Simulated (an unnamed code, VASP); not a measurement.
# Cross-check of HfO2 between VASP and the unnamed code

Aim: how closely do two programs agree when they are given the same cell, functional and k mesh? The cell is taken from a series of runs on this material, whose earlier steps may have relaxed, scaled, displaced or heated it; both programs get it as it stands.

Main program and level: unnamed code; plane waves, with VASP 6.6.1 beside it; PBE.

### 1. Starting point

The cell holds 3 atoms: 1 Hf and 2 O. Its edges and angles: a = 3.382 Å, b = 3.285 Å, c = 28.308 Å, α = 90.0°, β = 90.0°, γ = 121.0°. Vacuum lies along c.

### 2. The unnamed code: zone-centre phonons, PBE, pair 1

The unnamed code runs on its PAW soft_1 files.

Second derivatives magnify differences that forces hide, and they need a tight electronic threshold.

The input, input.yaml:

```yaml
crystal:
  lattice:
    - [3.3824786096, 0.0, 0.0]
    - [-1.6912393048, 2.816646542, 0.0]
    - [0.0, 0.0, 28.308]
  atoms:
    - { symbol: Hf, position: [0.0, 0.0, 0.3532570298] }
    - { symbol: O, position: [0.334697817, 0.6693956339, 0.3864875054] }
    - { symbol: O, position: [0.665302183, 0.3306043661, 0.3200265542] }
  periodic: [true, true, false]
kpoints:
  mp_grid: { grid: [9, 9, 1] }
hamiltonian:
  xc: pbe
  pseudopotentials: { kind: paw, paw: { folder: soft_1 } }
scf:
  occupations: { method: fixed }
output:
  eigenvalues: true
phonons:
  method: dfpt
```

The run is started by

```bash
$ dft run input.yaml --threads 4 --pin off --max-ram 16384MiB --backend cpu --events-out ev --progress --plain --runs-dir out
```

Numbers of over 12 decimals in the logs are rounded to 6 here.

The program printed:

```text
Warning: crystal.symmetry: narrowed to the stabiliser of the run's FFT grids — unitary ops 4 → 2. A phonons.method: dfpt run fills in the rows of the dynamical matrix that it does not solve by its symmetry operations, which is exact only for operations that map its FFT grids onto themselves: filled in by any other, the frequencies could depend on the order in which like atoms are typed, or, by more than the grids' own error, on where the crystal sits among the grids' points. Excluded: 2 operations. The run can therefore solve more perturbations, solve them on more k-points, or both, and cost more. [rest of the remark cut]
Engine: dft, aarch64-unknown-linux-gnu
Pseudopotentials: kind: paw
Pseudopotential: Hf, paw, valence charge 26, recommended cutoff 420 eV (normal), soft_1/Hf.paw
Pseudopotential: O, paw, valence charge 6, recommended cutoff 420 eV (normal), soft_1/O.paw
Functional definition: PBE
  parameter kappa = 0.804
  parameter beta = 0.066725
  exchange = pbe_x(kappa = kappa, mu = beta*pi^2/3)
  correlation = pbe_c(beta = beta)
Crystal: 3 atoms, lattice volume = 269.697 Å³
Basis set: ecut = 420 eV, 5367 PW (Γ), exchange–correlation on 48×48×384 points (8 copies of the dense FFT grid, shifted against one another)
Bands: 23, of which v1, the nominal top of the filled ones, is band 19 counted from 1 (18 counted from 0)
Symmetry: 4 space group operations
k-points: 25 of 81 (irreducible under 2 space group operations, time reversal used)
Non-local potential: Hf, projectors of the file, l = 0: 3, l = 1: 2, l = 2: 2, l = 3: 3
Non-local potential: O, projectors of the file, l = 0: 2, l = 1: 2, l = 2: 1
PAW form: soft (Blöchl's): semilocal exchange-correlation on the pseudo side does not see the compensation charge
PAW one-centre angular grid: Hf, 590 points (default); XC on 64 Gauss nodes
PAW one-centre angular grid: O, 110 points (default); XC on 64 Gauss nodes
Initial density: superposition of atomic densities (neutral atoms: chi_scale 0, normalization atom)
Initial wavefunctions: pseudopotential atomic-orbital guess
Functional: x = pbe(κ = 0.804, μ = 0.219515), c = pbe(β = 0.066725)
SCF iter   1: F=—  HF=-16866.056404 eV  |F-HF|=—  |Δ(HF+E_count)|=         —  Δρ=7.26e-2  dr2=1.55e1  ethr=3.10e-3  ⟨swp⟩=6.3  Hψ=2945  notcnv=0  defer=47
preconditioner: auto → none  [insulator: Δε(μ)=7.768 eV  Ē_g=17.872 eV  n_scr=16 (ndim 8)  ℏωp=13.6 eV  f_vac=0.811  ε∞_Penn≈1.6]
SCF iter   2: F=—  HF=-16863.761931 eV  |F-HF|=—  |Δ(HF+E_count)|=    2.29e0  Δρ=6.66e-2  dr2=8.81e0  ethr=3.10e-3  ⟨swp⟩=5.0  Hψ=2055  notcnv=0  defer=38
SCF iter   3: F=—  HF=-16861.818330 eV  |F-HF|=—  |Δ(HF+E_count)|=    1.94e0  Δρ=1.11e-2  dr2=3.08e-1  ethr=3.10e-3  ⟨swp⟩=4.6  Hψ=1838  notcnv=0  defer=48
SCF iter   4: F=—  HF=-16861.791371 eV  |F-HF|=—  |Δ(HF+E_count)|=   2.70e-2  Δρ=4.50e-3  dr2=6.05e-2  ethr=8.11e-4  ⟨swp⟩=3.8  Hψ=1413  notcnv=0  defer=49
SCF iter   5: F=—  HF=-16861.775387 eV  |F-HF|=—  |Δ(HF+E_count)|=   1.60e-2  Δρ=1.63e-3  dr2=1.01e-2  ethr=1.59e-4  ⟨swp⟩=3.2  Hψ=1329  notcnv=0  defer=50
SCF iter   6: F=—  HF=-16861.772755 eV  |F-HF|=—  |Δ(HF+E_count)|=   2.63e-3  Δρ=2.01e-4  dr2=6.19e-5  ethr=2.66e-5  ⟨swp⟩=3.0  Hψ=1190  notcnv=0  defer=50
SCF iter   7: F=—  HF=-16861.772755 eV  |F-HF|=—  |Δ(HF+E_count)|=   5.60e-7  Δρ=1.15e-4  dr2=2.69e-5  ethr=1.63e-7  ⟨swp⟩=4.0  Hψ=1637  notcnv=0  defer=50
SCF iter   8: F=—  HF=-16861.772759 eV  |F-HF|=—  |Δ(HF+E_count)|=   4.23e-6  Δρ=8.82e-5  dr2=3.15e-5  ethr=7.07e-8  ⟨swp⟩=2.8  Hψ=1161  notcnv=0  defer=47
SCF iter   9: F=—  HF=-16861.772753 eV  |F-HF|=—  |Δ(HF+E_count)|=   6.73e-6  Δρ=3.16e-5  dr2=3.95e-6  ethr=7.07e-8  ⟨swp⟩=3.0  Hψ=1051  notcnv=0  defer=45
SCF iter  10: F=—  HF=-16861.772749 eV  |F-HF|=—  |Δ(HF+E_count)|=   3.30e-6  Δρ=5.49e-6  dr2=1.12e-7  ethr=1.04e-8  ⟨swp⟩=2.8  Hψ=1111  notcnv=0  defer=44
SCF iter  11: F=—  HF=-16861.772749 eV  |F-HF|=—  |Δ(HF+E_count)|=   4.06e-8  Δρ=7.03e-7  dr2=1.71e-9  ethr=2.95e-10  ⟨swp⟩=3.6  Hψ=1348  notcnv=0  defer=44
SCF iter  12: F=-16861.772749 eV  HF=-16861.772749 eV  |F-HF|=3.27e-11  |Δ(HF+E_count)|=  3.27e-11  Δρ=7.54e-8  dr2=9.22e-12  ethr=1.00e-12  ⟨swp⟩=19.1  Hψ=7018  notcnv=0
SCF 1 converged in 12 iterations: F = -16861.772749 eV  dr2 = 9.22e-12
  greatest PAW one-centre occupation: 0.999 electrons in one spin orbital (limit 2), on the Hf atom at site 0 (counted from 0), in its partial waves of l = 0
DFPT response loops at Γ: preconditioner auto → none (the input reference at scf.mixing.eps_inf says where Resta's filter doesn't serve); β = 0.50; Broyden in place of MSR1
SCF converged after 12 iterations
Free energy (F): -16861.772749 eV
Harris-Foulkes:  -16861.772749 eV  (|F-HF|=3.27e-11)
Internal energy: -16861.772749 eV  (E = F + TS)
E sigma→0 (E₀):  -16861.772749 eV
Fermi energy:    -7.634567 eV
--- Per-component energies (eV) ---
  E_band       = -814.428768
  E_kinetic    = 737.956323
  E_local      = -93169.784999  (includes V_loc(G=0)·N_el)
  E_nonlocal   = 168.288624
  E_hartree    = 46016.530454
  E_xc         = -408.125212
  E_vxc        = -435.342454  (∫ρ·V_xc dr)
  E_paw        = -8024.560289  (= ΣΔE_a)
  E_vpaw       = -148.608406  (= ΣTr[D̂ρ^β])
  E_aug_tail   = 0.001588  (compensation charges beyond the density's cutoff)
  E_ewald      = 37817.920761
  E_smearing   = -0.000000  (= −TS)
  E_closure    = -0.000000  (closes the sum)
  Σ components = -16861.772749   (vs F -16861.772749, Δ=0.00e0)
--- Band table (eV; the first three rows and the last of 25) ---
  k-point 0: bands = [... 15 lower, -10.6682, -8.2264, -7.9577, -7.7950, -2.8236, -2.7190, -2.3924, -0.5875]
  k-point 1: bands = [... 15 lower, -10.5443, -8.2871, -8.1423, -8.0465, -2.7278, -2.5382, -2.0656, -0.4645]
  k-point 2: bands = [... 15 lower, -10.3511, -9.0460, -8.5179, -7.7415, -2.7727, -1.8953, -1.6549, -0.1414]
  k-point 24: bands = [... 15 lower, -10.1376, -8.9665, -8.8546, -7.7398, -2.4398, -1.8054, -1.6517, 0.7335]
--- Phonons (Γ-DFPT): 9 representative perturbations + reference, on 25 of 81 k-points (Σ response iterations 39) ---
  ASR residual: 9.957e-5 → 0.000e0 eV/Å²; symmetrization residual: 4.628e-6 eV/Å²
  The last average, over the group as it would stand without the narrowing to the FFT grids, took up to 7.716e-6 eV/Å² of the zone centre's force constants
  ASR residual per site (eV/Å²): 1.34e-5 9.96e-5 9.86e-5
  Γ frequencies (cm⁻¹): 0.00 0.00 0.00 190.58 243.16 475.58 502.76 503.38 523.54
  non-analytic LO–TO correction: not included (Born effective charges unavailable; polar crystals: no LO–TO splitting at Γ)
```

Wall time 49 s (4 threads of Arm Neoverse V1, shared host); peak memory 0.96 GiB.

[end of part 1 of 3]

[Lines on the potential files, build, host, timing and source positions are cut from VASP's logs without a mark.]

[Logs are printed without paths, hosts, clocks, repeated set-up lines and the standing remarks that a program may print on its own settings, such as how far it seeks lower states.]

[Hosts, paths, dates, database ids (printed as entryN), source tags and the programs' standing remarks are cut or masked in the printed files.]

[VASP runs that did not converge can be left out without a line of their own.]
